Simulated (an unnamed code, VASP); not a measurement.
# Cross-check of ZrN (ZrN strained to the junction's net) between VASP and the unnamed code

Wanted: the spread between two codes on one cell, functional and k mesh. The cell is generated by rule, not measured, and may not be a known phase. The structure shown is the end of the unnamed-code relaxation below.

Method: plane waves, with VASP 6.6.1 beside it; PBE, in the unnamed code.

The structure was built from a prototype and need not be the compound's stable phase.

### 1. Set-up

The structure is trigonal, space group R-3m (No. 166). Conventional cell: a = 3.079 Å, b = 3.079 Å, c = 8.309 Å, α = 90.00°, β = 90.00°, γ = 120.00°. Nearest to Zr lie 6 N at 2.25 Å. N has 6 Zr at 2.25 Å nearest. Farther neighbours and most contacts between anions are not listed.

### 2. The unnamed code: relaxation, PBE

The unnamed code runs on its default PAW (the set named soft_2) files.

This run makes the geometry at which the two programs are then compared.

File input.yaml:

```yaml
crystal:
  lattice:
    - [3.079, 0.0, 0.0]
    - [-1.5395, 2.6664922183, 0.0]
    - [0.0, 0.0, 8.2652520726]
  atoms:
    - { symbol: Zr, position: [0.0, 0.0, 0.0] }
    - { symbol: "N", position: [0.3333333333, 0.6666666667, 0.1666666667] }
    - { symbol: Zr, position: [0.6666666667, 0.3333333333, 0.3333333333] }
    - { symbol: "N", position: [0.0, 0.0, 0.5] }
    - { symbol: Zr, position: [0.3333333333, 0.6666666667, 0.6666666667] }
    - { symbol: "N", position: [0.6666666667, 0.3333333333, 0.8333333333] }
kpoints:
  mp_grid: { grid: [12, 12, 4] }
scf:
  occupations: { method: fermi_dirac, width: 0.1 }
  max_iter: 150
hamiltonian:
  xc: pbe
relax:
  f_tol: 0.01
  max_steps: 40
  cell: { fix: [a, b, angles] }
```

Command:

```bash
$ dft run input.yaml --threads 4 --pin off --max-ram 16384MiB --backend cpu --events-out ev --progress --plain --runs-dir out
```

Numbers of over 12 decimals in the logs are rounded to 6 here.

The log of the run:

```text
Engine: dft, aarch64-unknown-linux-gnu
Pseudopotentials: kind: paw
Pseudopotential: Zr, paw, valence charge 12, recommended cutoff 420 eV (normal), Zr.paw
Pseudopotential: N, paw, valence charge 5, recommended cutoff 420 eV (normal), N.paw
Functional definition: PBE
  parameter kappa = 0.804
  parameter beta = 0.066725
  exchange = pbe_x(kappa = kappa, mu = beta*pi^2/3)
  correlation = pbe_c(beta = beta)
Crystal: 6 atoms, lattice volume = 67.859 Å³
Basis set: ecut = 420 eV, 1335 PW (Γ), exchange–correlation on 48×48×120 points (8 copies of the dense FFT grid, shifted against one another)
Bands: 32, of which v1, the nominal top of the filled ones, is band 26 counted from 1 (25 counted from 0)
Symmetry: 36 space group operations
Space group: R-3m (ITA 166), of the structure as read, at distance tolerance 4.1e-5 Å
k-points: 69 of 576
Non-local potential: Zr, projectors of the file, l = 0: 3, l = 1: 2, l = 2: 2, l = 3: 2
Non-local potential: N, projectors of the file, l = 0: 2, l = 1: 2, l = 2: 1
PAW form: soft (Blöchl's): semilocal exchange-correlation on the pseudo side does not see the compensation charge
PAW one-centre angular grid: Zr, 590 points (default); XC on 64 Gauss nodes
PAW one-centre angular grid: N, 110 points (default); XC on 64 Gauss nodes
Initial density: superposition of atomic densities (neutral atoms: chi_scale 0, normalization atom), corrected by the library's trained network
Initial wavefunctions: pseudopotential atomic-orbital guess
Functional: x = pbe(κ = 0.804, μ = 0.219515), c = pbe(β = 0.066725)
SCF iter   1: F=—  HF=-13713.354884 eV  |F-HF|=—  |Δ(HF+E_count)|=         —  Δρ=2.35e-3  dr2=3.41e-3  ethr=1.77e-3  ⟨swp⟩=4.7  Hψ=8635  notcnv=0
preconditioner: auto → Kerker (q_TF=auto, 2.601 Å⁻¹)  [metal: Δε(μ)=0.021 eV  Ē_g=17.648 eV  σ=0.100 eV  W_gap=0.05  n_scr=24 (ndim 8)  ℏωp=30.2 eV  f_vac=0.000  D(μ)=1.64/eV (n_scr^D=4)]
SCF iter   2: F=—  HF=-13713.352694 eV  |F-HF|=—  |Δ(HF+E_count)|=   2.19e-3  Δρ=1.05e-3  dr2=5.43e-4  ethr=6.69e-6  ⟨swp⟩=2.0  Hψ=4438  notcnv=0
SCF iter   3: F=—  HF=-13713.352632 eV  |F-HF|=—  |Δ(HF+E_count)|=   6.21e-5  Δρ=4.09e-4  dr2=1.10e-4  ethr=1.07e-6  ⟨swp⟩=2.2  Hψ=2877  notcnv=0
SCF iter   4: F=—  HF=-13713.352605 eV  |F-HF|=—  |Δ(HF+E_count)|=   2.71e-5  Δρ=7.53e-5  dr2=3.29e-6  ethr=2.17e-7  ⟨swp⟩=3.0  Hψ=4104  notcnv=0
SCF iter   5: F=—  HF=-13713.352631 eV  |F-HF|=—  |Δ(HF+E_count)|=   2.64e-5  Δρ=1.38e-5  dr2=1.14e-7  ethr=6.45e-9  ⟨swp⟩=2.3  Hψ=2957  notcnv=0
SCF iter   6: F=-13713.352631 eV  HF=-13713.352631 eV  |F-HF|=2.93e-9  |Δ(HF+E_count)|=   3.60e-9  Δρ=3.80e-6  dr2=6.24e-9  ethr=1.96e-10  ⟨swp⟩=4.0  Hψ=6923  notcnv=0
SCF 1 converged in 6 iterations: F = -13713.352631 eV  dr2 = 6.24e-9
  greatest PAW one-centre occupation: 0.996 electrons in one spin orbital (limit 2), on the Zr atom at site 4 (counted from 0), in its partial waves of l = 0
relax step   1: F+E_penalty+E_count = -13713.35263136 eV  Δ(F+E_penalty+E_count) = +0.000e0 eV  max|allowed force component| = 1.128e-26 eV/Å  Δτ_max = 0.0000 Å  P = +20.113 GPa  Ω = 67.859 Å³  fix = [a, b, alpha, beta, gamma]  reactions: a +28.782, b +28.782 GPa  (6 SCF iters, dr2 threshold 1.00e-7 eV, accepted)
[...]
relax step   2: F+E_penalty+E_count = -13713.35240513 eV  Δ(F+E_penalty+E_count) = +2.262e-4 eV  max|allowed force component| = 5.530e-27 eV/Å  Δτ_max = 0.0000 Å  P = +17.078 GPa  Ω = 68.491 Å³  energy of the carried Pulay correction = -1.470e-3 eV  fix = [a, b, alpha, beta, gamma]  reactions: a +26.673, b +26.673 GPa  (5 SCF iters, dr2 threshold 6.00e-7 eV, accepted)
[...]
relax step   3: F+E_penalty+E_count = -13713.35486711 eV  Δ(F+E_penalty+E_count) = -2.462e-3 eV  max|allowed force component| = 7.314e-26 eV/Å  Δτ_max = 0.0000 Å  P = +18.372 GPa  Ω = 68.218 Å³  energy of the carried Pulay correction = -8.362e-4 eV  fix = [a, b, alpha, beta, gamma]  reactions: a +27.569, b +27.569 GPa  (4 SCF iters, dr2 threshold 6.00e-7 eV, accepted)
[...]
relax step   4: F+E_penalty+E_count = -13713.35571884 eV  Δ(F+E_penalty+E_count) = -8.517e-4 eV  max|allowed force component| = 1.367e-28 eV/Å  Δτ_max = 0.0000 Å  P = +18.391 GPa  Ω = 68.218 Å³  fix = [a, b, alpha, beta, gamma]  reactions: a +27.579, b +27.579 GPa  stress off target by 1.41e-2 GPa on what of the cell is left free  SCF on the basis re-selected at this cell (its energy is not comparable with the rows above)  (5 SCF iters)
basis re-selected at this cell: Δ(F+E_penalty+E_count) = -8.517e-4 eV, ΔP = +0.019 GPa vs the last step (what re-selecting the basis moved, of the pressure what is left beyond the Pulay correction that the steps carried, after the strain that the cell walked since its last selection, with what the two solves' SCF thresholds leave and, on support functions, any second-order correction that the steps lacked; it is no m [...]
SCF converged after 5 iterations
Free energy (F): -13713.355719 eV
Harris-Foulkes:  -13713.355719 eV  (|F-HF|=3.64e-12)
Internal energy: -13713.299520 eV  (E = F + TS)
E sigma→0 (E₀):  -13713.327619 eV
Entropy (-TS):   -0.056199 eV (-9.367 meV/atom)
Fermi energy:    18.716771 eV
--- Per-component energies (eV) ---
  E_band       = -22.007668
  E_kinetic    = 1415.792130
  E_local      = -1765.770203  (includes V_loc(G=0)·N_el)
  E_nonlocal   = 370.329452
  E_hartree    = 535.539722
  E_xc         = -676.653599
  E_vxc        = -817.429612  (∫ρ·V_xc dr)
  E_paw        = -9242.264785  (= ΣΔE_a)
  E_vpaw       = -296.009214  (= ΣTr[D̂ρ^β])
  E_aug_tail   = 0.000342  (compensation charges beyond the density's cutoff)
  E_ewald      = -4350.272578
  E_smearing   = -0.056199  (= −TS)
  E_closure    = 0.000000  (closes the sum)
  Σ components = -13713.355719   (vs F -13713.355719, Δ=0.00e0)
--- Forces (eV/Å), atoms counted from 1 ---
  atom   1  Zr     0.00000000    -0.00000000    -0.00000000
  atom   2  N     -0.00000000     0.00000000     0.00000000
  atom   3  Zr    -0.00000000    -0.00000000    -0.00000000
  atom   4  N      0.00000000     0.00000000     0.00000000
  atom   5  Zr     0.00000000    -0.00000000    -0.00000000
  atom   6  N      0.00000000     0.00000000     0.00000000
  max |Σ_I F_I| component: 1.55e-28 eV/Å
--- Stress (GPa, compression-positive) ---
       27.579345       0.000000      -0.000000
       -0.000000      27.579345       0.000000
       -0.000000       0.000000       0.014089
  P = ⅓ Tr σ = 18.3909 GPa (183.909 kbar)
--- Relaxed structure (3 steps of the walk, 3 accepted, 1 SCFs on fresh bases) ---
  F+E_penalty+E_count = -13713.35571884 eV   max|allowed force component| = 1.367e-28 eV/Å   (the final SCF, on the basis selected at the relaxed cell)
  cell:  # Å, volume = 68.2178 Å³
    - [3.079000, 0, 0]
    - [-1.539500, 2.666492, 0]
    - [0, 0, 8.308978]
  atoms:
    - { symbol: Zr, position: [0, 0, 0] }
    - { symbol: N, position: [0.333333, 0.666667, 0.166667] }
    - { symbol: Zr, position: [0.666667, 0.333333, 0.333333] }
    - { symbol: N, position: [0, 0, 0.500000] }
    - { symbol: Zr, position: [0.333333, 0.666667, 0.666667] }
    - { symbol: N, position: [0.666667, 0.333333, 0.833333] }
```

It took 7.5 s on 4 threads of Arm Neoverse V1, shared host; peak memory 0.46 GiB.

In the SCF lines HF is the Harris–Foulkes energy and dr2 the Hartree energy of the density residual, in eV; the loop may stop once dr2 is under the threshold and the program's other checks hold. Hψ counts applications of the Hamiltonian.

### 3. VASP: single point, PBE

The same cell, functional, mesh and smearing now go to VASP, with its own data sets.

Lines of VASP's logs that name or quote its potential files are left out.

File INCAR:

```
SYSTEM = ZrN
PREC = Accurate
ENCUT = 600
EDIFF = 1E-06
NELM = 120
ISMEAR = -1
SIGMA = 0.1
LREAL = .FALSE.
ALGO = Normal
GGA = PE
NBANDS = 31
LASPH = .TRUE.
LORBIT = 11
LWAVE = .FALSE.
LCHARG = .FALSE.
ISIF = 2
GGA_COMPAT = .FALSE.
KPAR = 2
```

File POSCAR:

```
ZrN
1.0
    3.0790000000      0.0000000000      0.0000000000
   -1.5395000000      2.6664922183      0.0000000000
    0.0000000000      0.0000000000      8.3089775084
Zr N
3 3
Direct
    0.0000000000      0.0000000000      0.0000000000
    0.6666666667      0.3333333333      0.3333333333
    0.3333333333      0.6666666667      0.6666666667
    0.3333333333      0.6666666667      0.1666666667
    0.0000000000      0.0000000000      0.5000000000
    0.6666666667      0.3333333333      0.8333333333
```

File KPOINTS:

```
Automatic mesh
0
Gamma
12 12 4
0 0 0
```

The projector-augmented-wave data sets are Zr_sv and N (PBE family, release 64).

Command:

```bash
$ mpirun -np 2 vasp_std
```

The log of the run:

```text
[banner, memory and clock lines left out]
running    2 mpi-ranks, on    1 nodes
 distrk:  each k-point on    1 cores,    2 groups
 distr:  one band on    1 cores,    1 groups

 POSCAR found type information on POSCAR ZrN
 POSCAR found :  2 types and       6 ions
 LDA part: xc-table for (Slater+PW92), standard interpolation
 POSCAR, INCAR and KPOINTS ok, starting setup
 FFT: planning ... GRIDC
 FFT: planning ... GRID_SOFT
 FFT: planning ... GRID
 WAVECAR not read
 entering main loop
       N       E                     dE             d eps       ncg     rms          rms(c)
DAV:   1     0.544923457369E+03    0.54492E+03   -0.30861E+04  4278   0.189E+03
DAV:   2    -0.228568682264E+02   -0.56778E+03   -0.55233E+03  5033   0.508E+02
DAV:   3    -0.685442927052E+02   -0.45687E+02   -0.45181E+02  6736   0.128E+02
DAV:   4    -0.708148708308E+02   -0.22706E+01   -0.22679E+01  6338   0.240E+01
DAV:   5    -0.708638711770E+02   -0.49000E-01   -0.48997E-01  5958   0.364E+00    0.422E+01
DAV:   6    -0.605324826175E+02    0.10331E+02   -0.62537E+01  4987   0.410E+01    0.182E+01
DAV:   7    -0.605493156672E+02   -0.16833E-01   -0.54127E+00  6713   0.107E+01    0.102E+01
DAV:   8    -0.605374854648E+02    0.11830E-01   -0.25549E-01  5150   0.359E+00    0.987E-01
DAV:   9    -0.605298063604E+02    0.76791E-02   -0.11002E-01  5853   0.141E+00    0.706E-01
DAV:  10    -0.605293078237E+02    0.49854E-03   -0.16056E-02  5370   0.869E-01    0.196E-01
DAV:  11    -0.605293606872E+02   -0.52864E-04   -0.70185E-04  6424   0.198E-01    0.477E-02
DAV:  12    -0.605293345540E+02    0.26133E-04   -0.61462E-05  5816   0.473E-02    0.149E-02
DAV:  13    -0.605293348769E+02   -0.32299E-06   -0.26961E-06  4223   0.118E-02
   1 F= -.60529335E+02 E0= -.60501249E+02  d E =-.561720E-01
```

OUTCAR, selected parts (step 3):

```text
ion  position               nearest neighbor table
   1  0.000  0.000  0.000-   4 2.25   6 2.25   6 2.25   4 2.25   6 2.25   4 2.25   2 3.29   3 3.29
                             3 3.29   2 3.29   2 3.29   3 3.29
   2  0.667  0.333  0.333-   4 2.25   4 2.25   4 2.25   5 2.25   5 2.25   5 2.25   1 3.29   1 3.29
                             1 3.29   3 3.29   3 3.29   3 3.29
   3  0.333  0.667  0.667-   6 2.25   6 2.25   6 2.25   5 2.25   5 2.25   5 2.25   1 3.29   1 3.29
                             1 3.29   2 3.29   2 3.29   2 3.29
   4  0.333  0.667  0.167-   2 2.25   2 2.25   2 2.25   1 2.25   1 2.25   1 2.25
   5  0.000  0.000  0.500-   2 2.25   3 2.25   2 2.25   3 2.25   2 2.25   3 2.25
   6  0.667  0.333  0.833-   3 2.25   3 2.25   3 2.25   1 2.25   1 2.25   1 2.25

  LATTYP: Found a hexagonal cell.
 ALAT       =     3.0790000000
 C/A-ratio  =     2.6985961378

 Subroutine GETGRP returns: Found 12 space group operations
 (whereof 12 operations were pure point group operations)

The static configuration has the point symmetry D_3d.

 Found     69 irreducible k-points:

   k-points           NKPTS =     69   k-points in BZ     NKDIM =     69   number of bands    NBANDS=     31

   dimension x,y,z NGX =    28 NGY =   28 NGZ =   70
   dimension x,y,z NGXF=    56 NGYF=   56 NGZF=  140

   ENCUT  =  600.0 eV  44.10 Ry    6.64 a.u.   6.15  6.15 16.60*2*pi/ulx,y,z

   NELECT =      51.0000    total number of electrons

 k-points in reciprocal lattice and weights: Automatic mesh
   0.00000000  0.00000000  0.00000000       0.002
   0.08333333  0.00000000  0.00000000       0.010
   0.16666667  0.00000000  0.00000000       0.010
   0.25000000  0.00000000  0.00000000       0.010
   0.33333333  0.00000000  0.00000000       0.010
   0.41666667  0.00000000  0.00000000       0.010
   0.50000000  0.00000000  0.00000000       0.005
   0.08333333  0.08333333  0.00000000       0.010
   0.16666667  0.08333333  0.00000000       0.021
[...]
0.33333333  0.25000000  0.50000000       0.021
   0.33333333  0.33333333  0.50000000       0.003

 average (electrostatic) potential at core
       1 -71.3563       2 -71.3563       3 -71.3563       4 -56.7888       5 -56.7888
       6 -56.7888

 E-fermi :  12.6584

 k-point     1 :       0.0000    0.0000    0.0000
  band No.  band energies     occupation
    ...
     23      10.2372      2.00000
     24      10.2372      2.00000
     25      11.3251      2.00000
     26      12.6427      1.07841
     27      12.6427      1.07841
     28      14.1035      0.00000
     29      14.1035      0.00000
     30      14.6053      0.00000
     31      14.6066      0.00000

 k-point     2 :       0.0833    0.0000    0.0000
  band No.  band energies     occupation
    ...
     22       9.2636      2.00000
     23       9.6719      2.00000
     24       9.9636      2.00000
     25      11.5353      1.99997
     26      12.6626      0.97887
     27      12.9096      0.15003
     28      13.4183      0.00100
     29      14.0078      0.00000
     30      14.4276      0.00000
     31      14.9410      0.00000

 k-point     3 :       0.1667    0.0000    0.0000
  band No.  band energies     occupation
    ...
     22       8.4923      2.00000
     23       8.8302      2.00000
     24       9.3825      2.00000
     25      11.8380      1.99945
     26      12.3173      1.93611
     27      12.9213      0.13460
     28      13.6004      0.00016
     29      14.2617      0.00000
     30      14.4499      0.00000
     31      15.3466      0.00000

  Total       11.8259380     11.8259380      0.1023589      0.0000000      0.0000000      0.0000000
  in kB      277.7464948    277.7464948      2.4040231      0.0000000      0.0000000      0.0000000
  external PRESSURE =     185.9656709 kB  Pullay stress =       0.0000000 kB

  energy-cutoff  :      600.00
  volume of cell :       68.22
      direct lattice vectors                 reciprocal lattice vectors
     3.079000000  0.000000000  0.000000000     0.324780773  0.187512267  0.000000000
    -1.539500000  2.666492218  0.000000000     0.000000000  0.375024533  0.000000000
     0.000000000  0.000000000  8.308977508     0.000000000  0.000000000  0.120351752

 POSITION                                       TOTAL-FORCE (eV/Angst)
 -----------------------------------------------------------------------------------
      0.00000      0.00000      0.00000        -0.000000      0.000000      0.000000
      1.53950      0.88883      2.76966         0.000000      0.000000      0.000000
     -0.00000      1.77766      5.53932         0.000000     -0.000000      0.000000
     -0.00000      1.77766      1.38483        -0.000000     -0.000000     -0.000000
      0.00000      0.00000      4.15449        -0.000000      0.000000      0.000000
      1.53950      0.88883      6.92415        -0.000000      0.000000      0.000000
 -----------------------------------------------------------------------------------
    total drift:                               -0.000000      0.000000      0.000000

  FREE ENERGIE OF THE ION-ELECTRON SYSTEM (eV)
  ---------------------------------------------------
  free  energy   TOTEN  =       -60.5293348769 eV

  energy  without entropy=      -60.4731628969  energy(sigma->0) =      -60.50124889

 total charge
# of ion       s       p       d       tot
------------------------------------------
    1        2.175   6.047   1.752   9.973
    2        2.175   6.047   1.752   9.973
    3        2.175   6.047   1.752   9.973
    4        1.245   2.501   0.000   3.746
    5        1.245   2.501   0.000   3.746
    6        1.245   2.501   0.000   3.746
--------------------------------------------------
tot         10.259  25.643   5.256  41.159

[... 3 further parts left out ...]
```

The run ends at a pressure of 18.60 GPa.

### 4. Comparison

Known differences besides the potentials themselves: the cutoff is 420 eV in the unnamed code and 600 eV in VASP; the unnamed code's pressure holds a Pulay correction, VASP's none. Total energies have different zeros and are not compared.

Compared:

```
      quantity  unnamed  VASP  difference
pressure (GPa)   18.39  18.60       -0.21
```

### 5. What came out

| Item | Value |
| --- | --- |
| difference in pressure (single point, PBE) | -0.21 GPa |

The difference in pressure is -0.21 GPa (single point, PBE), within the 1 GPa picked in this series as the mark of a large difference. Such differences can come from data sets, numerical settings and the points named under the comparisons, not from the functional's error against experiment.

[Lines on the potential files, build, host, timing and source positions are cut from VASP's logs without a mark.]

[Logs are printed without paths, hosts, clocks, repeated set-up lines and the standing remarks that a program may print on its own settings, such as how far it seeks lower states.]

[Hosts, paths, dates, database ids (printed as entryN), source tags and the programs' standing remarks are cut or masked in the printed files.]

[VASP runs that did not converge can be left out without a line of their own.]
